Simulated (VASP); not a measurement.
Calculation: modified Becke-Johnson potential (mBJ) with spin-orbit coupling, VASP's PBE PAW potentials (set 64) (plane waves; VASP).

Input for VASP

KPOINTS_OPT:
```
k-points along high-symmetry lines
15
Line-mode
Reciprocal
  0.000000   0.000000   0.000000 ! GAMMA
  0.500000   0.500000   0.000000 ! S

  0.000000   0.000000   0.000000 ! GAMMA
  0.000000   0.000000   0.500000 ! Z

  0.000000   0.000000   0.000000 ! GAMMA
  0.500000   0.000000   0.000000 ! X

  0.000000   0.000000   0.000000 ! GAMMA
  0.000000   0.500000   0.000000 ! Y

  0.000000   0.000000   0.000000 ! GAMMA
  0.500000   0.000000   0.500000 ! U

  0.000000   0.000000   0.000000 ! GAMMA
  0.000000   0.500000   0.500000 ! T

  0.500000   0.500000   0.000000 ! S
  0.500000   0.500000   0.500000 ! R

  0.000000   0.000000   0.500000 ! Z
  0.500000   0.500000   0.500000 ! R
```

INCAR:
```
ALGO  =  Normal
EDIFF  =  1E-6
ENCUT  =  400
GGA_COMPAT  =  .FALSE.
ISIF  =  0
ISMEAR  =  0
LASPH  =  .TRUE.
LCHARG  =  .FALSE.
LMAXMIX  =  4
LMIXTAU  =  .TRUE.
LORBIT  =  11
LREAL  =  .FALSE.
LSORBIT  =  .TRUE.
LWAVE  =  .FALSE.
MAGMOM  =  12*0
METAGGA  =  MBJ
NELM  =  200
PREC  =  Accurate
SIGMA  =  0.05
SYSTEM  =  GaP
```

**KPOINTS**
```
Automatic mesh
0
Gamma
4 6 6
0 0 0
```

### POSCAR
```
GaP
5.5811060
  0.9999999552   0.0000000000   0.0000000000
  0.0000000000   0.7099706623   0.0000000000
  0.0000000000   0.0000000000   0.6802918986
Ga P
2 2
Direct
  0.9975245113   0.0000000000   0.0000000000
  0.4975245113   0.5000000000   0.5000000000
  0.2524754887   0.0000000000   0.5000000000
  0.7524754887   0.5000000000   0.0000000000
```

POTCAR, in this order: Ga_d P (PBE.64 set). Program: vasp_ncl.

Output

### OUTCAR
```
 ion  position               nearest neighbor table
   1  0.998  0.000  0.000-   3 2.37   3 2.37   4 2.41   4 2.41
   2  0.498  0.500  0.500-   4 2.37   4 2.37   3 2.41   3 2.41
   3  0.252  0.000  0.500-   1 2.37   1 2.37   2 2.41   2 2.41
   4  0.752  0.500  0.000-   2 2.37   2 2.37   1 2.41   1 2.41
  LATTYP: Found a simple orthorhombic cell.
 ALAT       =     3.7967811972
 B/A-ratio  =     1.0436265134
 C/A-ratio  =     1.4699571716
 Subroutine PRICEL returns following result:
  LATTYP: Found a body centered orthorhombic cell.
 ALAT       =     3.7967811972
 B/A-ratio  =     1.0436265134
 C/A-ratio  =     1.4699571716
 Subroutine GETGRP returns: Found  4 space group operations
The static configuration has the point symmetry C_2v.
The dynamic configuration has the point symmetry C_2v.
The overall configuration has the point symmetry C_2v.
 Subroutine INISYM returns: Found  4 space group operations
 Subroutine IBZKPT returns following result:
 Found     64 irreducible k-points:

 Following reciprocal coordinates:
            Coordinates               Weight
  0.000000  0.000000  0.000000      1.000000
...
```

### OSZICAR
```
       N       E                     dE             d eps       ncg     rms          rms(c)
DAV:   1     0.551620417502E+03    0.55162E+03   -0.14320E+04  5896   0.203E+03
DAV:   2     0.303275530081E+03   -0.24834E+03   -0.24075E+03  6104   0.502E+02
DAV:   3     0.262188541329E+03   -0.41087E+02   -0.39462E+02  6524   0.157E+02
DAV:   4     0.259767936087E+03   -0.24206E+01   -0.24078E+01  6888   0.384E+01
DAV:   5     0.259693822323E+03   -0.74114E-01   -0.73936E-01  7608   0.649E+00    0.753E+00
DAV:   6     0.260707448697E+03    0.10136E+01   -0.17376E+01  6188   0.472E+01    0.549E+00
DAV:   7     0.261343728595E+03    0.63628E+00   -0.24842E+01  6104   0.237E+01    0.463E+00
DAV:   8     0.257978500412E+03   -0.33652E+01   -0.13916E+01  5912   0.162E+01    0.391E+00
DAV:   9     0.260322144440E+03    0.23436E+01   -0.21212E+00  6300   0.696E+00    0.286E+00
DAV:  10     0.261666496652E+03    0.13444E+01   -0.17876E+00  5968   0.664E+00    0.238E+00
DAV:  11     0.262435251598E+03    0.76875E+00   -0.78364E-01  6608   0.430E+00    0.374E+00
DAV:  12     0.262336400313E+03   -0.98851E-01   -0.20594E-01  5976   0.314E+00    0.416E+00
DAV:  13     0.262155364208E+03   -0.18104E+00   -0.10716E-01  6336   0.153E+00    0.492E+00
DAV:  14     0.262654168684E+03    0.49880E+00   -0.11181E-01  5880   0.313E+00    0.310E+00
DAV:  15     0.264239143626E+03    0.15850E+01   -0.26152E-01  5812   0.447E+00    0.712E+00
DAV:  16     0.264868977995E+03    0.62983E+00   -0.14527E-01  6048   0.244E+00    0.918E+00
DAV:  17     0.263692802103E+03   -0.11762E+01   -0.24634E-01  6140   0.511E+00    0.284E+00
DAV:  18     0.263445155154E+03   -0.24765E+00   -0.70155E-02  6760   0.138E+00    0.162E+00
DAV:  19     0.263202710968E+03   -0.24244E+00   -0.40991E-02  6048   0.895E-01    0.186E-01
DAV:  20     0.263215567480E+03    0.12857E-01   -0.71407E-03  6692   0.573E-01    0.213E-01
DAV:  21     0.263182205938E+03   -0.33362E-01   -0.24467E-03  5948   0.337E-01    0.143E-01
DAV:  22     0.263162839935E+03   -0.19366E-01   -0.63395E-04  6788   0.154E-01    0.121E-01
DAV:  23     0.263146371562E+03   -0.16468E-01   -0.12682E-03  5968   0.146E-01    0.107E-01
DAV:  24     0.263124275922E+03   -0.22096E-01   -0.11447E-03  6968   0.199E-01    0.735E-02
DAV:  25     0.263111931025E+03   -0.12345E-01   -0.18280E-04  6032   0.962E-02    0.445E-02
DAV:  26     0.263103440788E+03   -0.84902E-02   -0.16543E-05  7328   0.300E-02    0.146E-02
DAV:  27     0.263098869434E+03   -0.45714E-02   -0.76337E-06  5932   0.217E-02    0.526E-03
DAV:  28     0.263089348803E+03   -0.95206E-02   -0.32414E-05  6020   0.417E-02    0.419E-02
DAV:  29     0.263092197250E+03    0.28484E-02   -0.18862E-05  5880   0.346E-02    0.279E-02
DAV:  30     0.263094539963E+03    0.23427E-02   -0.49310E-06  5136   0.148E-02    0.231E-02
DAV:  31     0.263096674513E+03    0.21346E-02   -0.14636E-06  4940   0.714E-03    0.140E-02
DAV:  32     0.263099216093E+03    0.25416E-02   -0.30210E-07  3092   0.539E-03    0.259E-03
DAV:  33     0.263099626332E+03    0.41024E-03   -0.41019E-07  2968   0.585E-03    0.182E-03
DAV:  34     0.263099896417E+03    0.27008E-03   -0.19145E-07  2952   0.389E-03    0.111E-03
DAV:  35     0.263100059324E+03    0.16291E-03   -0.63486E-08  2932   0.276E-03    0.779E-04
DAV:  36     0.263100224869E+03    0.16554E-03   -0.36197E-08  2932   0.185E-03    0.416E-04
DAV:  37     0.263100218831E+03   -0.60376E-05   -0.16255E-08  2936   0.146E-03    0.458E-04
DAV:  38     0.263100350262E+03    0.13143E-03   -0.15950E-08  2936   0.945E-04    0.305E-04
DAV:  39     0.263100446333E+03    0.96071E-04   -0.98399E-09  2932   0.808E-04    0.141E-04
DAV:  40     0.263100479129E+03    0.32796E-04   -0.33216E-09  2932   0.538E-04    0.248E-05
DAV:  41     0.263100469603E+03   -0.95261E-05   -0.17082E-09  2928   0.364E-04    0.874E-05
DAV:  42     0.263100471281E+03    0.16781E-05   -0.75734E-10  2936   0.257E-04    0.752E-05
DAV:  43     0.263100474093E+03    0.28115E-05   -0.35493E-10  2924   0.165E-04    0.736E-05
DAV:  44     0.263100473907E+03   -0.18542E-06   -0.19041E-10  2924   0.119E-04
   1 F= 0.26310047E+03 E0= 0.26310047E+03  d E =-.196058E-15  mag=    -0.0000    -0.0000    -0.0000
       N       E                     dE             ncg
       N       E                     dE             ncg
```

File OUTCAR:
```
------------------------ aborting loop because EDIFF is reached ----------------------------------------
  volume of cell :       83.96
      direct lattice vectors                 reciprocal lattice vectors
     5.581105750  0.000000000  0.000000000     0.179175963  0.000000000  0.000000000
     0.000000000  3.962421523  0.000000000     0.000000000  0.252370929  0.000000000
     0.000000000  0.000000000  3.796781197     0.000000000  0.000000000  0.263380992
  FREE ENERGIE OF THE ION-ELECTRON SYSTEM (eV)
  ---------------------------------------------------
  free  energy   TOTEN  =       263.1004739071 eV

  energy  without entropy=      263.1004739071  energy(sigma->0) =      263.10047391

     CMBJ =    1.0000

     CMBJA=   -0.0120

     CMBJB=    1.0230

     CMBJE=    0.5000

    CMBJ =    1.2170

 total charge

# of ion       s       p       d       tot
------------------------------------------
    1        0.737   0.677  10.015  11.428
    2        0.737   0.677  10.015  11.428
    3        0.992   1.557   0.000   2.549
    4        0.992   1.557   0.000   2.549
--------------------------------------------------
tot          3.458   4.468  20.029  27.955

 magnetization (x)

# of ion       s       p       d       tot
------------------------------------------
    1       -0.000   0.000   0.000  -0.000
    2       -0.000   0.000   0.000  -0.000
    3       -0.000   0.000   0.000  -0.000
    4       -0.000   0.000   0.000  -0.000
--------------------------------------------------
tot         -0.000   0.000   0.000  -0.000

 magnetization (y)

# of ion       s       p       d       tot
------------------------------------------
    1        0.000   0.000  -0.000   0.000
    2        0.000   0.000  -0.000   0.000
    3       -0.000  -0.000   0.000  -0.000
    4       -0.000  -0.000   0.000  -0.000
--------------------------------------------------
tot          0.000  -0.000  -0.000  -0.000

 magnetization (z)

# of ion       s       p       d       tot
------------------------------------------
    1        0.000   0.000   0.000   0.000
    2        0.000   0.000   0.000   0.000
    3       -0.000   0.000   0.000  -0.000
    4       -0.000   0.000   0.000  -0.000
--------------------------------------------------
tot         -0.000   0.000   0.000   0.000

 Ion:    1  E_soc:     -0.0106552

 Ion:    2  E_soc:     -0.0106552

 Ion:    3  E_soc:     -0.0008689

 Ion:    4  E_soc:     -0.0008689
```
(Selected blocks of OUTCAR.)

**OUTCAR**
```
 val. band max:        4.3506827554   @ k =   0.0000   0.0000   0.0000

 cond. band min:       6.4275565807   @ k =   0.5000   0.0000   0.5000


 Fermi energy:         4.6135049907

 k-point     1 :       0.0000    0.0000    0.0000
  band No.  band energies     occupation
      1     -10.7089      1.00000
      2     -10.7089      1.00000
      3     -10.6722      1.00000
      4     -10.6722      1.00000
      5     -10.6676      1.00000
      6     -10.6676      1.00000
      7     -10.6408      1.00000
      8     -10.6408      1.00000
      9     -10.2612      1.00000
     10     -10.2612      1.00000
     11     -10.2568      1.00000
     12     -10.2568      1.00000
     13     -10.1682      1.00000
     14     -10.1682      1.00000
     15     -10.1668      1.00000
     16     -10.1668      1.00000
     17     -10.1650      1.00000
     18     -10.1650      1.00000
     19     -10.1529      1.00000
     20     -10.1529      1.00000
     21      -7.8323      1.00000
     22      -7.8323      1.00000
     23      -5.1904      1.00000
     24      -5.1904      1.00000
     25      -2.0972      1.00000
     26      -2.0972      1.00000
     27       1.5842      1.00000
     28       1.5842      1.00000
     29       2.0736      1.00000
     30       2.0736      1.00000
     31       4.0144      1.00000
     32       4.0144      1.00000
     33       4.0779      1.00000
     34       4.0779      1.00000
     35       4.3507      1.00000
     36       4.3507      1.00000
     37       6.4977      0.00000
     38       6.4977      0.00000
     39       6.7220      0.00000
     40       6.7220      0.00000
     41       7.1814      0.00000
     42       7.1814      0.00000
     43       8.4878      0.00000
     44       8.4878      0.00000

 k-point     2 :       0.2500    0.0000    0.0000
  band No.  band energies     occupation
      1     -10.7035      1.00000
      2     -10.7035      1.00000
      3     -10.6773      1.00000
      4     -10.6773      1.00000
...
```

mBJ is a potential without an energy functional, so only the levels count.

The compound is GaP in the zinc blende structure. This cell is bulk GaP, without surfaces or vacuum, strained as in a (110) film at about +3 % along both in-plane axes. The four-atom cell is twice the primitive one, so its zone is folded: some levels listed at Γ belong to another k-point of the primitive cell's zone.
